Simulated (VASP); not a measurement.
VASP runs on CaSe (rock salt) share one base input (PBE GGA, plane waves, VASP's PBE PAW potentials (set 64)) and change the settings named in each case.

**INCAR**
```
# general
SYSTEM   =  CaSe
PREC     =  Accurate
ENCUT    =  400
LREAL    =  F   # projection in real space or not
LASPH    =  T

# electronic loop
EDIFF    =  1E-6   # SCF stop (eV)
NELM     =  100   # most electronic steps
ALGO     =  Normal
LMAXMIX  =  4   # l cut-off of mixed one-centre charges

# smearing
ISMEAR   =  0
SIGMA    =  0.05   # width (eV)

# functional
GGA      =  PE   # PBE

# ions
ISIF     =  2   # forces and stress, cell fixed

# output
LWAVE    =  F
LCHARG   =  F
```

### KPOINTS
```
K-points
0
Gamma
  7 7 7
0 0 0
```

POSCAR:
```
CaSe
1
    0.0000000000     2.9600000000     2.9600000000
    2.9600000000     0.0000000000     2.9600000000
    2.9600000000     2.9600000000     0.0000000000
Ca Se
1 1
Direct
  0.0000000000   0.0000000000   0.0000000000
  0.5000000000   0.5000000000   0.5000000000
```

POTCAR, in this order: Ca_sv Se (PBE.64 set). Program: vasp_std.

```tsv
change	E(σ→0) (eV/atom)	pressure (GPa)	plane waves
base run	-4.7406	1.12	952
PREC = Low	-4.7406	1.10	952
PREC = Normal	-4.7406	1.11	952
PREC = Single	-4.7407	1.12	952
ADDGRID = .TRUE.	-4.7406	1.12	952
LASPH = .FALSE.	-4.7405	1.12	952
LREAL = Auto	-4.7407	1.11	952
```

The compound is CaSe in the rock salt structure. The cell was not relaxed at this level.
